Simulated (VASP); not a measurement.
These are PBE GGA, VASP's PBE PAW potentials (set 64) (plane waves; VASP 6.6.1) values and carry that method's errors.

VASP ran on this input.

**KPOINTS**
```
Automatic mesh
0
Gamma
6 6 2
0 0 0
```

INCAR:
```
EDIFF = 1E-6
ISIF = 2   # forces and stress, cell fixed
ENCUT = 300   # plane-wave cut-off (eV)
LWAVE = .False.
ISMEAR = -1   # Fermi-Dirac
LMAXMIX = 4   # l cut-off of mixed one-centre charges
GGA = PE   # PBE
NELM = 100   # most electronic steps
PREC = Accurate
LREAL = .False.   # projection in real space or not
LCHARG = .False.
SIGMA = 0.05
LASPH = .True.
SYSTEM = MoTe2
ALGO = Normal   # blocked Davidson
```

File POSCAR:
```
MoTe2
27.892080
  0.0630372493  -0.1091837181   0.0000000000
  0.0630372493   0.1091837181   0.0000000000
  0.0000000000   0.0000000000   0.5000000000
Te Mo
4 2
Direct
  0.3256510000   0.6599590000   0.8816070000
  0.6820930000   0.3329330000   0.3797010000
  0.6754180000   0.3244990000   0.1224650000
  0.3154940000   0.6711380000   0.6208250000
  0.3348080000   0.6669920000   0.2500400000
  0.6665370000   0.3444800000   0.7453620000
```

POTCAR, in this order: Te Mo_sv (PBE.64 set). Program: vasp_std.

Output of the run:

File OUTCAR:
```
 ion  position               nearest neighbor table
   1  0.326  0.660  0.882-   6 2.76   6 2.76   6 2.82   4 3.64
   2  0.682  0.333  0.380-   5 2.69   5 2.72   5 2.75   3 3.59
   3  0.675  0.324  0.122-   5 2.68   5 2.68   5 2.74   2 3.59
   4  0.315  0.671  0.621-   6 2.63   6 2.69   6 2.70   1 3.64
   5  0.335  0.667  0.250-   3 2.68   3 2.68   2 2.69   2 2.72   3 2.74   2 2.75
   6  0.667  0.344  0.745-   4 2.63   4 2.69   4 2.70   1 2.76   1 2.76   1 2.82
  LATTYP: Found a hexagonal cell.
 ALAT       =     3.5164799897
 C/A-ratio  =     3.9659091025
 Subroutine PRICEL returns:
 Original cell was already a primitive cell.
 Subroutine GETGRP returns: Found  1 space group operations
The static configuration has the point symmetry C_1 .
The dynamic configuration has the point symmetry C_1 .
 Subroutine INISYM returns: Found  1 space group operations
 Subroutine IBZKPT returns following result:
 Found     40 irreducible k-points:

 Following reciprocal coordinates:
            Coordinates               Weight
  0.000000  0.000000  0.000000      1.000000
  0.166667  0.000000  0.000000      2.000000
  0.000000  0.166667  0.000000      2.000000
 -0.166667  0.166667  0.000000      2.000000
  0.333333  0.000000  0.000000      2.000000
  0.000000  0.333333  0.000000      2.000000
 -0.333333  0.333333  0.000000      2.000000
  0.500000 -0.000000  0.000000      1.000000
 -0.000000  0.500000  0.000000      1.000000
  0.500000  0.500000  0.000000      1.000000
  0.166667  0.166667  0.000000      2.000000
 -0.166667  0.333333  0.000000      2.000000
 -0.333333  0.166667  0.000000      2.000000
  0.333333  0.166667  0.000000      2.000000
 -0.166667  0.500000  0.000000      2.000000
  0.500000  0.333333  0.000000      2.000000
 -0.333333  0.500000  0.000000      2.000000
  0.166667  0.333333  0.000000      2.000000
  0.500000 -0.166667  0.000000      2.000000
  0.333333  0.333333  0.000000      2.000000
  0.000000  0.000000  0.500000      1.000000
  0.166667  0.000000  0.500000      2.000000
  0.000000  0.166667  0.500000      2.000000
 -0.166667  0.166667  0.500000      2.000000
  0.333333  0.000000  0.500000      2.000000
  0.000000  0.333333  0.500000      2.000000
 -0.333333  0.333333  0.500000      2.000000
  0.500000 -0.000000  0.500000      1.000000
 -0.000000  0.500000  0.500000      1.000000
  0.500000  0.500000  0.500000      1.000000
  0.166667  0.166667  0.500000      2.000000
 -0.166667  0.333333  0.500000      2.000000
 -0.333333  0.166667  0.500000      2.000000
  0.333333  0.166667  0.500000      2.000000
 -0.166667  0.500000  0.500000      2.000000
  0.500000  0.333333  0.500000      2.000000
 -0.333333  0.500000  0.500000      2.000000
  0.166667  0.333333  0.500000      2.000000
  0.500000 -0.166667  0.500000      2.000000
  0.333333  0.333333  0.500000      2.000000
   k-points           NKPTS =     40   k-points in BZ     NKDIM =     40   number of bands    NBANDS=     31
   number of dos      NEDOS =    301   number of ions     NIONS =      6
   total plane-waves  NPLWV =  32000
   dimension x,y,z NGX =    20 NGY =   20 NGZ =   80
   dimension x,y,z NGXF=    40 NGYF=   40 NGZF=  160
   ions per type =               4   2
   PREC   = accura    normal or accurate (medium, high low for compatibility)
   ISTART =      0    job   : 0-new  1-cont  2-samecut
   ICHARG =      2    charge: 1-file 2-atom 10-const
   ISPIN  =      1    spin polarized calculation?
   LNONCOLLINEAR =      F non collinear calculations
   LSORBIT =      F    spin-orbit coupling
   INIWAV =      1    electr: 0-lowe 1-rand  2-diag
   ENCUT  =  300.0 eV  22.05 Ry    4.70 a.u.   4.97  4.97 19.70*2*pi/ulx,y,z
...
```

**OSZICAR**
```
       N       E                     dE             d eps       ncg     rms          rms(c)
DAV:   1     0.275181070564E+03    0.27518E+03   -0.21395E+04  3168   0.977E+02
DAV:   2    -0.207584897352E+02   -0.29594E+03   -0.28912E+03  3169   0.275E+02
DAV:   3    -0.366840072672E+02   -0.15926E+02   -0.15758E+02  3070   0.538E+01
DAV:   4    -0.371031726858E+02   -0.41917E+00   -0.41788E+00  3118   0.864E+00
DAV:   5    -0.371156624667E+02   -0.12490E-01   -0.12485E-01  3155   0.149E+00    0.215E+01
DAV:   6    -0.363497036398E+02    0.76596E+00   -0.89023E+00  2856   0.145E+01    0.910E+00
DAV:   7    -0.362958955122E+02    0.53808E-01   -0.88176E+00  2826   0.118E+01    0.638E+00
DAV:   8    -0.358703905326E+02    0.42550E+00   -0.18541E+00  3026   0.603E+00    0.317E+00
DAV:   9    -0.358701251244E+02    0.26541E-03   -0.25469E-01  3317   0.225E+00    0.117E+00
DAV:  10    -0.358649078605E+02    0.52173E-02   -0.37257E-02  3103   0.970E-01    0.400E-01
DAV:  11    -0.358651619275E+02   -0.25407E-03   -0.54493E-03  3370   0.359E-01    0.282E-01
DAV:  12    -0.358650508025E+02    0.11112E-03   -0.12633E-03  3332   0.171E-01    0.192E-01
DAV:  13    -0.358650188179E+02    0.31985E-04   -0.13454E-04  2884   0.565E-02    0.123E-01
DAV:  14    -0.358650031817E+02    0.15636E-04   -0.57809E-05  3345   0.379E-02    0.801E-02
DAV:  15    -0.358650024501E+02    0.73161E-06   -0.86108E-06  2607   0.144E-02
   1 F= -.35865002E+02 E0= -.35864967E+02  d E =-.716298E-04
```

File OUTCAR:
```
------------------------ aborting loop because EDIFF is reached ----------------------------------------
  FORCE on cell =-STRESS in cart. coord.  units (eV):
  Direction    XX          YY          ZZ          XY          YZ          ZX
  --------------------------------------------------------------------------------------
  Total        3.0822222      2.1257447      3.2687014     -0.3753049      0.6246812     -0.4851226
  in kB       33.0656211     22.8046731     35.0661426     -4.0262149      6.7014872     -5.2043235
  external PRESSURE =      30.3121456 kB  Pullay stress =       0.0000000 kB
  volume of cell :      149.35
      direct lattice vectors                 reciprocal lattice vectors
     1.758240000 -3.045361000  0.000000000     0.284375284 -0.164184148  0.000000000
     1.758240000  3.045361000  0.000000000     0.284375284  0.164184148  0.000000000
     0.000000000  0.000000000 13.946040000     0.000000000  0.000000000  0.071704943
 POSITION                                       TOTAL-FORCE (eV/Angst)
 -----------------------------------------------------------------------------------
      1.73294      1.01809     12.29493         0.243500      0.154000     -0.734089
      1.78466     -1.06332      5.29533        -0.166593      0.324361      0.204796
      1.75809     -1.06868      1.70790         0.019639      0.369527     -0.505429
      1.73474      1.08306      8.65805         0.370747     -0.263824     -0.942920
      1.76140      1.01162      3.48707         0.138644     -0.665393      0.283214
      1.77761     -0.98078     10.39485        -0.605937      0.081329      1.694429
 -----------------------------------------------------------------------------------
    total drift:                                0.000443     -0.000438     -0.000276
  FREE ENERGIE OF THE ION-ELECTRON SYSTEM (eV)
  ---------------------------------------------------
  free  energy   TOTEN  =       -35.8650024501 eV

  energy  without entropy=      -35.8649308204  energy(sigma->0) =      -35.86496664
```
(Selected blocks of OUTCAR.)

At this cut-off the stress carries a Pulay error, which pulls relaxed volumes low.

The structure is a typed MoTe2 crystal. The cell was not relaxed at this level, atoms are displaced from their ideal sites.
